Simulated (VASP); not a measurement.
# GaSb (distorted zincblende): one PBE single-point calculation in two programs

```xyz
2
Lattice="-0.0867 2.9534 3.0684 2.9810 -0.0273 3.0091 3.0524 2.9655 -0.0987" Properties=species:S:1:pos:R:3 pbc="T T T"
Ga    2.9523    2.8988    5.9065
Sb    1.6316    1.3992    1.7059
```

Datasets and cutoffs are each program's own. VASP's cell holds 18 valence electrons and the unnamed code's 28. The unnamed code's stress includes a Pulay correction; VASP's doesn't.

Cutoffs: 520 eV in VASP, 420 eV in the unnamed code. k meshes: 6×6×6 and 6×6×6.

|  | VASP | unnamed code |
| --- | --- | --- |
| gap between bands v and c on the k mesh | -0.53 eV (bands overlap: a metal) | -0.52 eV (bands overlap: a metal) |
| least direct gap on the k mesh | 0.52 eV | 0.52 eV |
| pressure | 7.8 GPa | 7.7 GPa |
| largest force | 3.95 eV/Å | 3.92 eV/Å |

Forces (eV/Å), VASP:

```tsv
atom	Fx	Fy	Fz
Ga	1.685	-1.773	3.095
Sb	-1.685	1.773	-3.095
```

unnamed code:

| atom | Fx | Fy | Fz |
| --- | --- | --- | --- |
| Ga | 1.673 | -1.757 | 3.074 |
| Sb | -1.673 | 1.757 | -3.074 |
